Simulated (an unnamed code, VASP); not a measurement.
# HfS2 (1T-HfS2, 1 layer): VASP beside the unnamed code

One calculation is typed for both programs; each brings its own data sets. How far apart do they land? The structure shown is the start of the unnamed-code relaxation below; VASP solves that cell, so the two are compared at the walk's first step.

Calculated with the unnamed code; plane waves, with VASP 6.6.1 beside it; PBE and PBE with D3(BJ).

### 1. Starting point

The cell holds 3 atoms: 2 S and 1 Hf. Its edges and angles: a = 3.640 Å, b = 3.640 Å, c = 20.212 Å, α = 90.0°, β = 90.0°, γ = 120.0°. Vacuum lies along c.

### 2. The unnamed code: relaxation, PBE

The unnamed code runs on its default PAW (the set named soft_2) files.

The two programs are compared at the cell with which this relaxation starts, whose forces are those of its first step.

input.yaml reads:

```yaml
crystal:
  lattice:
    - [3.64, 0.0, 0.0]
    - [-1.82, 3.1523324698, 0.0]
    - [0.0, 0.0, 20.2121591907]
  atoms:
    - { symbol: S, position: [0.6666666667, 0.3333333333, 0.4205389399] }
    - { symbol: Hf, position: [0.0, 0.0, 0.5] }
    - { symbol: S, position: [0.3333333333, 0.6666666667, 0.5794610601] }
kpoints:
  mp_grid: { grid: [12, 12, 1] }
hamiltonian:
  xc: pbe
scf:
  occupations: { method: fermi_dirac, width: 0.05 }
  convergence: { dr2_threshold: 1.0e-08 }
efield:
  axis: 3
  dipole_correction: true
  ramp_position: 0.97
  ramp_width: 0.04
relax:
  f_tol: 0.01
  cell: { fix: [c, alpha, beta] }
output:
  write_potential: true
  write_density: true
  volumetric_format: npy
```

Run with:

```sh
$ dft run input.yaml --threads 4 --pin off --max-ram 8192MiB --backend cpu --events-out ev --progress --plain --runs-dir out
```

Numbers of over 12 decimals in the logs are rounded to 6 here.

The log of the run:

```text
Warning: relax.cell: scf.convergence.dr2_threshold = 1e-8 eV is looser than the 3e-10 eV advised for a relaxation that steers and ends on the stress (1e-10 eV for each atom of the cell: 3). What an SCF threshold leaves in a stress goes as its square root, and in the free energy as the threshold itself, and one threshold admits the most on a small cell: [figures from the program's tests cut] Set scf.convergence.dr2_threshold to 3e-10 eV or tighter. The threshold is an SCF's pass mark: one that does not reach it within its budget of iterations ends unconverged, or closes short of it on a stop that the run arms, and scf.convergence.dr2_threshold's page says what that costs each kind of run
Engine: dft, x86_64-unknown-linux-gnu
Pseudopotentials: kind: paw
Pseudopotential: S, paw, valence charge 6, recommended cutoff 420 eV (normal), S.paw
Pseudopotential: Hf, paw, valence charge 26, recommended cutoff 420 eV (normal), Hf.paw
Functional definition: PBE
  parameter kappa = 0.804
  parameter beta = 0.066725
  exchange = pbe_x(kappa = kappa, mu = beta*pi^2/3)
  correlation = pbe_c(beta = beta)
Crystal: 3 atoms, lattice volume = 231.924 Å³
Basis set: ecut = 420 eV, 4447 PW (Γ), exchange–correlation on 50×50×288 points (8 copies of the dense FFT grid, shifted against one another)
Bands: 23, of which v1, the nominal top of the filled ones, is band 19 counted from 1 (18 counted from 0)
Symmetry: 6 space group operations
k-points: 19 of 144 (time reversal used)
Non-local potential: S, projectors of the file, l = 0: 2, l = 1: 2, l = 2: 2
Non-local potential: Hf, projectors of the file, l = 0: 3, l = 1: 2, l = 2: 2, l = 3: 3
PAW form: soft (Blöchl's): semilocal exchange-correlation on the pseudo side does not see the compensation charge
PAW one-centre angular grid: S, 110 points (default); XC on 64 Gauss nodes
PAW one-centre angular grid: Hf, 590 points (default); XC on 64 Gauss nodes
Initial density: superposition of atomic densities (neutral atoms: chi_scale 0, normalization atom), corrected by the library's trained network
Initial wavefunctions: pseudopotential atomic-orbital guess
Functional: x = pbe(κ = 0.804, μ = 0.219515), c = pbe(β = 0.066725)
SCF iter   1: F=—  HF=-17529.939053 eV  |F-HF|=—  |Δ(HF+E_count)|=         —  Δρ=8.46e-4  dr2=3.38e-3  ethr=1.77e-3  p=0.000 e·Å  D=8.25e-5 V/Å  ΔV_dip=-0.00 eV  dr2_dipole=3.05e-8  V_vac-E_F(+/−)=5.72/5.72 eV  ⟨swp⟩=7.5  Hψ=2091  notcnv=0
efield: sawtooth ramp at fractional position 0.9700 (set: `efield.ramp_position`, or a place that a band, a saddle search or an elastic batch's reference lends), width 0.0400; the density the first Hamiltonian is built on has a dipole p = 0.000 e·Å; the dipole correction subtracts the counter field D = 8.25e-5 V/Å, which shifts the + side's vacuum level by -0.00 eV against the − side's; the planar-averaged density in the ramp window peaks in size at 1.6e-5 e/Å³
preconditioner: auto → Resta (q_TF=auto, 2.018 Å⁻¹)  ε∞=2.3  [insulator: Δε(μ)=0.826 eV  Ē_g=11.504 eV  σ=0.050 eV  W_gap=1.00  n_scr=30 (ndim 8)  ℏωp=13.4 eV  f_vac=0.680  D(μ)=0.00/eV (n_scr^D=0)  ε∞_Penn≈2.3  vacuum switching on, ρ_ref=9.6e-3 e/Å³]
SCF iter   2: F=—  HF=-17529.938325 eV  |F-HF|=—  |Δ(HF+E_count)|=   7.28e-4  Δρ=5.05e-4  dr2=6.16e-4  ethr=8.90e-6  p=0.000 e·Å  D=1.31e-5 V/Å  ΔV_dip=-0.00 eV  dr2_dipole=1.52e-8  V_vac-E_F(+/−)=5.80/5.80 eV  ⟨swp⟩=2.1  Hψ=958  notcnv=0
SCF iter   3: F=—  HF=-17529.938718 eV  |F-HF|=—  |Δ(HF+E_count)|=   3.93e-4  Δρ=2.23e-4  dr2=2.16e-4  ethr=1.62e-6  p=0.000 e·Å  D=3.74e-5 V/Å  ΔV_dip=-0.00 eV  dr2_dipole=4.85e-8  V_vac-E_F(+/−)=5.83/5.83 eV  ⟨swp⟩=2.8  Hψ=800  notcnv=0
SCF iter   4: F=—  HF=-17529.938958 eV  |F-HF|=—  |Δ(HF+E_count)|=   2.40e-4  Δρ=7.30e-5  dr2=1.43e-5  ethr=5.69e-7  p=-0.000 e·Å  D=-3.37e-5 V/Å  ΔV_dip=0.00 eV  dr2_dipole=7.58e-8  V_vac-E_F(+/−)=5.85/5.85 eV  ⟨swp⟩=2.5  Hψ=749  notcnv=0
SCF iter   5: F=—  HF=-17529.938926 eV  |F-HF|=—  |Δ(HF+E_count)|=   3.30e-5  Δρ=2.08e-5  dr2=1.83e-6  ethr=3.75e-8  p=0.000 e·Å  D=6.26e-5 V/Å  ΔV_dip=-0.00 eV  dr2_dipole=2.62e-7  V_vac-E_F(+/−)=5.86/5.86 eV  ⟨swp⟩=2.2  Hψ=728  notcnv=0
SCF iter   6: F=—  HF=-17529.938993 eV  |F-HF|=—  |Δ(HF+E_count)|=   6.80e-5  Δρ=1.39e-5  dr2=1.80e-6  ethr=4.81e-9  p=-0.000 e·Å  D=-8.18e-5 V/Å  ΔV_dip=0.00 eV  dr2_dipole=4.34e-7  V_vac-E_F(+/−)=5.86/5.86 eV  ⟨swp⟩=2.0  Hψ=721  notcnv=0
SCF iter   7: F=—  HF=-17529.938994 eV  |F-HF|=—  |Δ(HF+E_count)|=   3.43e-7  Δρ=5.62e-6  dr2=5.25e-8  ethr=4.73e-9  p=0.000 e·Å  D=9.37e-7 V/Å  ΔV_dip=-0.00 eV  dr2_dipole=1.56e-11  V_vac-E_F(+/−)=5.86/5.86 eV  ⟨swp⟩=2.0  Hψ=495  notcnv=0
[...]
SCF iter   6: F=-17530.205586 eV  HF=-17530.205586 eV  |F-HF|=2.66e-10  |Δ(HF+E_count)|=   7.01e-9  Δρ=7.44e-7  dr2=1.71e-9  ethr=2.63e-11  p=-0.000 e·Å  D=-1.35e-6 V/Å  ΔV_dip=0.00 eV  dr2_dipole=1.35e-10  V_vac-E_F(+/−)=5.78/5.78 eV  ⟨swp⟩=9.0  Hψ=3060  notcnv=0
SCF 4 converged in 6 iterations: F = -17530.205586 eV  dr2 = 1.71e-9
relax step   4: F+E_penalty+E_count = -17530.20558606 eV  Δ(F+E_penalty+E_count) = -3.156e-4 eV  max|allowed force component| = 2.201e-3 eV/Å  Δτ_max = 0.0039 Å  P = -0.005 GPa  Ω = 233.408 Å³  energy of the carried Pulay correction = -5.384e-5 eV  fix = [c, alpha, beta]  reactions: c -0.005 GPa  (6 SCF iters, accepted)
Initial wavefunctions: pseudopotential atomic-orbital guess (no wavefunctions were taken with the density)
iter 1 solved again at ethr=1.88e-7 eV; its pass at ethr=3.10e-3 eV (dr2=7.15e-5 eV) is discarded
SCF iter   1: F=—  HF=-17530.205601 eV  |F-HF|=—  |Δ(HF+E_count)|=         —  Δρ=3.86e-6  dr2=9.31e-9  ethr=1.88e-7  p=-0.000 e·Å  D=-1.35e-6 V/Å  ΔV_dip=0.00 eV  dr2_dipole=2.20e-10  V_vac-E_F(+/−)=5.78/5.78 eV  ⟨swp⟩=4.2  Hψ=3745  notcnv=0
efield: sawtooth ramp at fractional position 0.9700 (set: `efield.ramp_position`, or a place that a band, a saddle search or an elastic batch's reference lends), width 0.0400; the density the first Hamiltonian is built on has a dipole p = -0.000 e·Å; the dipole correction subtracts the counter field D = -1.35e-6 V/Å, which shifts the + side's vacuum level by +0.00 eV against the − side's; the planar-averaged density in the ramp window peaks in size at 4.9e-8 e/Å³
eigensolver tolerance schedule: the retry pair's looser diagonalisation over-reported the residual by 7683.12 of it (diagonalisation noise at 0.87 of the residual, at the tolerance the schedule requests for it); recorded, not acted on — ethr = c·dr2/N_el stays at c = 1.0e-1
preconditioner: auto → Resta (q_TF=auto, 2.016 Å⁻¹)  ε∞=2.3  [insulator: Δε(μ)=1.307 eV  Ē_g=11.674 eV  σ=0.050 eV  W_gap=1.00  n_scr=30 (ndim 8)  ℏωp=13.3 eV  f_vac=0.694  D(μ)=0.00/eV (n_scr^D=0)  ε∞_Penn≈2.3  vacuum switching on, ρ_ref=9.9e-3 e/Å³]
SCF iter   2: F=—  HF=-17530.205649 eV  |F-HF|=—  |Δ(HF+E_count)|=   4.81e-5  Δρ=2.90e-6  dr2=2.06e-8  ethr=2.45e-11  p=0.000 e·Å  D=2.82e-6 V/Å  ΔV_dip=-0.00 eV  dr2_dipole=3.64e-10  V_vac-E_F(+/−)=5.78/5.78 eV  ⟨swp⟩=4.1  Hψ=1363  notcnv=0
SCF iter   3: F=-17530.205650 eV  HF=-17530.205649 eV  |F-HF|=4.20e-7  |Δ(HF+E_count)|=   2.99e-7  Δρ=1.42e-6  dr2=1.70e-9  ethr=2.45e-11  p=-0.000 e·Å  D=-9.75e-7 V/Å  ΔV_dip=0.00 eV  dr2_dipole=7.59e-11  V_vac-E_F(+/−)=5.78/5.78 eV  ⟨swp⟩=9.5  Hψ=3550  notcnv=0
SCF 5 converged in 3 iterations: F = -17530.205650 eV  dr2 = 1.70e-9
relax step   5: F+E_penalty+E_count = -17530.20564979 eV  Δ(F+E_penalty+E_count) = -6.373e-5 eV  max|allowed force component| = 2.237e-3 eV/Å  Δτ_max = 0.0000 Å  P = -0.004 GPa  Ω = 233.408 Å³  fix = [c, alpha, beta]  reactions: c -0.004 GPa  stress off target by 4.14e-3 GPa on what of the cell is left free  SCF on the basis re-selected at this cell (its energy is not comparable with the rows above)  (3 SCF iters)
basis re-selected at this cell: Δ(F+E_penalty+E_count) = -6.373e-5 eV, ΔP = +0.001 GPa vs the last step (what re-selecting the basis moved, of the pressure what is left beyond the Pulay correction that the steps carried, after the strain that the cell walked since its last selection, with what the two solves' SCF thresholds leave and, on support functions, any second-order correction that the steps lacked; it is no m [...]
WARN: The input density's exchange-correlation potential varies sharply where the density is thin. Do not read a vacuum level from v_tot or v_xc, or from such a field of the output density. On a cell that repeats whose density bears no net charge and no dipole along the vacuum's axis use v_es (v_loc + v_h of the components); under efield.dipole_correction with no amplitude use v_es + v_field, which holds any external [...]
SCF converged after 3 iterations
Free energy (F): -17530.205650 eV
Harris-Foulkes:  -17530.205649 eV  (|F-HF|=4.20e-7)
Internal energy: -17530.205650 eV  (E = F + TS)
E sigma→0 (E₀):  -17530.205650 eV
Entropy (-TS):   -0.000000 eV (-0.000 meV/atom)
Fermi energy:    -1.378517 eV
Dipole field:    D = 0.000010 V/Å  (p = 0.000013 e·Å, saw-weighted, corrected)
Work function:   Φ+ = 5.7770 eV   Φ− = 5.7772 eV
Levels:          The Fermi level and band energies are counted from a zero that moves with the ramp; work functions are not
--- Per-component energies (eV) ---
  E_band       = -624.331187
  E_kinetic    = 633.001552
  E_local      = -33009.396392  (includes V_loc(G=0)·N_el)
  E_nonlocal   = -1187.009014
  E_hartree    = 15981.745503
  E_xc         = -493.549968
  E_vxc        = -440.023896  (∫ρ·V_xc dr)
  E_paw        = -8127.195278  (= ΣΔE_a)
  E_vpaw       = 1415.606720  (= ΣTr[D̂ρ^β])
  E_aug_tail   = 0.000002  (compensation charges beyond the density's cutoff)
  E_efield     = 0.000000  (sawtooth field / dipole correction)
  E_vefield    = -0.000076  (∫n·V_field dr)
  E_ewald      = 8672.197946
  E_smearing   = -0.000000  (= −TS)
  E_closure    = 0.000000  (closes the sum)
  Σ components = -17530.205650   (vs F -17530.205650, Δ=0.00e0)
--- Forces (eV/Å), atoms counted from 1 ---
  atom   1  S      0.00000000     0.00000000     0.00223044
  atom   2  Hf     0.00000000    -0.00000000     0.00000253
  atom   3  S      0.00000000    -0.00000000    -0.00223861
  max |Σ_I F_I| component: 5.64e-6 eV/Å
--- Stress (GPa, compression-positive) ---
       -0.004136       0.000000       0.000000
        0.000000      -0.004136       0.000000
        0.000000       0.000000      -0.004390
  P = ⅓ Tr σ = -0.0042 GPa (-0.042 kbar)
--- Band table (eV; the first three rows and the last of 19) ---
  k-point 0: bands = [... 15 lower, -4.6042, -2.8360, -2.0070, -2.0070, 0.0664, 0.0664, 0.8106, 3.3041]
  k-point 1: bands = [... 15 lower, -4.5623, -2.6762, -2.5048, -2.2023, 0.0942, 0.3123, 0.9679, 3.2351]
  k-point 2: bands = [... 15 lower, -4.4588, -3.4834, -2.5770, -2.4534, -0.0536, 0.8211, 1.3256, 2.8770]
  k-point 18: bands = [... 15 lower, -5.3759, -3.8166, -3.8166, -3.7482, 0.7772, 1.6183, 1.6183, 3.8972]
--- Relaxed structure (4 steps of the walk, 4 accepted, 1 SCFs on fresh bases) ---
  F+E_penalty+E_count = -17530.20564979 eV   max|allowed force component| = 2.237e-3 eV/Å   (the final SCF, on the basis selected at the relaxed cell)
  cell:  # Å, volume = 233.4079 Å³
    - [3.651625, 0.0, 0]
    - [-1.825812, 3.162400, 0]
    - [0, 0, 20.2121591907]
  atoms:
    - { symbol: S, position: [0.666667, 0.333333, 0.428427] }
    - { symbol: Hf, position: [0, 0, 0.500000] }
    - { symbol: S, position: [0.333333, 0.666667, 0.571573] }
```

The job ended after 18 s (4 threads of Intel Xeon at 2.70GHz, shared host; peak memory 0.58 GiB).

### 3. VASP: single point, PBE, start cell

The same cell, functional, mesh and smearing now go to VASP, with its own data sets.

Lines of VASP's logs that name or quote its potential files are left out.

INCAR reads:

```
SYSTEM = HfS2
PREC = Accurate
ENCUT = 400
EDIFF = 1E-06
NELM = 120
ISMEAR = -1
SIGMA = 0.05
LREAL = .FALSE.
ALGO = Normal
GGA = PE
NBANDS = 17
LASPH = .TRUE.
LORBIT = 11
LWAVE = .FALSE.
LCHARG = .FALSE.
ISIF = 2
LDIPOL = .TRUE.
IDIPOL = 3
DIPOL = 0.5 0.5 0.5
LVHAR = .TRUE.
GGA_COMPAT = .FALSE.
EFERMI = MIDGAP
NELMDL = -8
KPAR = 2
```

POSCAR reads:

```
HfS2
1.0
    3.6400000000      0.0000000000      0.0000000000
   -1.8200000000      3.1523320000      0.0000000000
    0.0000000000      0.0000000000     20.2121590000
S Hf
2 1
Direct
    0.6666666138      0.3333332276      0.4205389439
    0.3333333862      0.6666667724      0.5794610561
    0.0000000000      0.0000000000      0.5000000247
```

KPOINTS reads:

```
Automatic mesh
0
Gamma
12 12 1
0 0 0
```

The projector-augmented-wave data sets are S and Hf_pv (PBE family, release 64).

Run with:

```sh
$ mpirun -np 2 vasp_std
```

The log of the run:

```text
[banner, memory and clock lines left out]
running    2 mpi-ranks, on    1 nodes
 distrk:  each k-point on    1 cores,    2 groups
 distr:  one band on    1 cores,    1 groups

 POSCAR found type information on POSCAR S Hf
 POSCAR found :  2 types and       3 ions
 LDA part: xc-table for (Slater+PW92), standard interpolation
 POSCAR, INCAR and KPOINTS ok, starting setup
 FFT: planning ... GRIDC
 FFT: planning ... GRID_SOFT
 FFT: planning ... GRID
 WAVECAR not read
 entering main loop
       N       E                     dE             d eps       ncg     rms          rms(c)
DAV:   1     0.894585629832E+02    0.89459E+02   -0.86856E+03   806   0.781E+02
DAV:   2    -0.145921968779E+02   -0.10405E+03   -0.10175E+03   863   0.168E+02
DAV:   3    -0.245281450517E+02   -0.99359E+01   -0.98964E+01   913   0.509E+01
DAV:   4    -0.246891688584E+02   -0.16102E+00   -0.16062E+00   938   0.777E+00
DAV:   5    -0.246942463350E+02   -0.50775E-02   -0.50710E-02   923   0.129E+00
DAV:   6    -0.246944848830E+02   -0.23855E-03   -0.23846E-03   948   0.283E-01
DAV:   7    -0.246944956565E+02   -0.10774E-04   -0.10772E-04   939   0.567E-02
DAV:   8    -0.246944962256E+02   -0.56905E-06   -0.56897E-06   916   0.129E-02    0.408E+01
DAV:   9    -0.227457983793E+02    0.19487E+01   -0.59604E+00   737   0.113E+01    0.332E+01
DAV:  10    -0.227488154521E+02   -0.30171E-02   -0.22709E+00   853   0.879E+00    0.896E+00
DAV:  11    -0.226411895031E+02    0.10763E+00   -0.37585E-01   812   0.372E+00    0.233E+00
DAV:  12    -0.226365203449E+02    0.46692E-02   -0.57298E-02   879   0.132E+00    0.324E-01
DAV:  13    -0.226365251739E+02   -0.48290E-05   -0.39652E-03   836   0.369E-01    0.236E-01
DAV:  14    -0.226363336850E+02    0.19149E-03   -0.28376E-04   946   0.101E-01    0.391E-01
[...]
DAV:  19    -0.226366582591E+02   -0.55102E-04   -0.49595E-06   798   0.841E-03    0.978E-03
DAV:  20    -0.226366890503E+02   -0.30791E-04   -0.14510E-06   774   0.495E-03    0.432E-03
DAV:  21    -0.226366946486E+02   -0.55982E-05   -0.38108E-07   782   0.266E-03    0.507E-03
DAV:  22    -0.226367043471E+02   -0.96985E-05   -0.38113E-07   624   0.200E-03    0.143E-03
DAV:  23    -0.226367098110E+02   -0.54639E-05   -0.18472E-07   663   0.145E-03    0.187E-03
DAV:  24    -0.226367137109E+02   -0.39000E-05   -0.13850E-07   690   0.105E-03    0.600E-04
DAV:  25    -0.226367147560E+02   -0.10451E-05   -0.20173E-08   723   0.421E-04    0.467E-04
DAV:  26    -0.226367153849E+02   -0.62890E-06   -0.16851E-08   638   0.372E-04
   1 F= -.22636715E+02 E0= -.22636710E+02  d E =-.105274E-04
```

From OUTCAR (step 3):

```text
ion  position               nearest neighbor table
   1  0.667  0.333  0.421-   3 2.65   3 2.65   3 2.65
   2  0.333  0.667  0.579-   3 2.64   3 2.64   3 2.64
   3  0.000  0.000  0.500-   2 2.64   2 2.64   2 2.64   1 2.65   1 2.65   1 2.65

  LATTYP: Found a hexagonal cell.
 ALAT       =     3.6400000000
 C/A-ratio  =     5.5527909341

 Subroutine GETGRP returns: Found 12 space group operations
 (whereof 12 operations were pure point group operations)

The static configuration has the point symmetry D_3d.

 Found     19 irreducible k-points:

   k-points           NKPTS =     19   k-points in BZ     NKDIM =     19   number of bands    NBANDS=     17

   dimension x,y,z NGX =    24 NGY =   24 NGZ =  140
   dimension x,y,z NGXF=    48 NGYF=   48 NGZF=  280

   ENCUT  =  400.0 eV  29.40 Ry    5.42 a.u.   5.94  5.94 32.96*2*pi/ulx,y,z

   NELECT =      22.0000    total number of electrons

 k-points in reciprocal lattice and weights: Automatic mesh
   0.00000000  0.00000000  0.00000000       0.007
   0.08333333 -0.00000000  0.00000000       0.042
   0.16666667  0.00000000  0.00000000       0.042
   0.25000000  0.00000000  0.00000000       0.042
   0.33333333  0.00000000  0.00000000       0.042
   0.41666667  0.00000000  0.00000000       0.042
   0.50000000  0.00000000  0.00000000       0.021
   0.08333333  0.08333333  0.00000000       0.042
   0.16666667  0.08333333  0.00000000       0.083
[...]
0.33333333  0.25000000  0.00000000       0.083
   0.33333333  0.33333333  0.00000000       0.014

 dipolmoment           0.000000      0.000000     -0.000004 electrons x Angstroem

 average (electrostatic) potential at core
       1 -93.9736       2 -93.9736       3 -46.4602

 E-fermi :  -3.0674

 k-point     1 :       0.0000    0.0000    0.0000
  band No.  band energies     occupation
    ...
      7      -5.5464      2.00000
      8      -5.5464      2.00000
      9      -4.6388      2.00000
     10      -3.4645      1.99929
     11      -3.4645      1.99929
     12      -1.4852      0.00000
     13      -1.4852      0.00000
     14      -1.3000      0.00000
     15       1.3407      0.00000
     16       1.3726      0.00000
    ...

 k-point     2 :       0.0833   -0.0000    0.0000
  band No.  band energies     occupation
    ...
      7      -5.7988      2.00000
      8      -5.5175      2.00000
      9      -4.4516      2.00000
     10      -3.9572      2.00000
     11      -3.6380      1.99998
     12      -1.5319      0.00000
     13      -1.2790      0.00000
     14      -1.1211      0.00000
     15       1.1073      0.00000
     16       1.3694      0.00000
    ...

 k-point     3 :       0.1667    0.0000    0.0000
  band No.  band energies     occupation
    ...
      7      -6.2020      2.00000
      8      -5.4552      2.00000
      9      -4.9203      2.00000
     10      -4.2740      2.00000
     11      -3.9733      2.00000
     12      -1.7798      0.00000
     13      -0.8480      0.00000
     14      -0.7537      0.00000
     15       0.8867      0.00000
     16       1.4063      0.00000
    ...

  Total       -2.3599332     -2.3599325     -5.6002265      0.0000000      0.0000000      0.0000000
  in kB      -16.3028769    -16.3028721    -38.6874528      0.0000000      0.0000000      0.0000000
  external PRESSURE =     -23.7644006 kB  Pullay stress =       0.0000000 kB

  energy-cutoff  :      400.00
  volume of cell :      231.92
      direct lattice vectors                 reciprocal lattice vectors
     3.640000000  0.000000000  0.000000000     0.274725275  0.158612735  0.000000000
    -1.820000000  3.152332000  0.000000000     0.000000000  0.317225470  0.000000000
     0.000000000  0.000000000 20.212159000     0.000000000  0.000000000  0.049475170

 POSITION                                       TOTAL-FORCE (eV/Angst)
 -----------------------------------------------------------------------------------
      1.82000      1.05078      8.50000         0.000000      0.000000      1.736355
      0.00000      2.10155     11.71216        -0.000000     -0.000000     -1.736355
      0.00000      0.00000     10.10608         0.000000      0.000000      0.000000
 -----------------------------------------------------------------------------------
    total drift:                                0.000000      0.000000     -0.000414

  FREE ENERGIE OF THE ION-ELECTRON SYSTEM (eV)
  ---------------------------------------------------
  free  energy   TOTEN  =       -22.6367153849 eV

  energy  without entropy=      -22.6367048576  energy(sigma->0) =      -22.63671012

 vacuum level on the upper side and lower side of the slab         2.793         2.793

 total charge
# of ion       s       p       d       tot
------------------------------------------
    1        1.347   2.360   0.000   3.707
    2        1.347   2.360   0.000   3.707
    3        0.294   6.439   1.314   8.048
--------------------------------------------------
tot          2.989  11.159   1.314  15.462

[... 3 further parts left out ...]
```

[end of part 1 of 2]

[Lines on the potential files, build, host, timing and source positions are cut from VASP's logs without a mark.]

[Logs are printed without paths, hosts, clocks, repeated set-up lines and the standing remarks that a program may print on its own settings, such as how far it seeks lower states.]

[Hosts, paths, dates, database ids (printed as entryN), source tags and the programs' standing remarks are cut or masked in the printed files.]

[VASP runs that did not converge can be left out without a line of their own.]
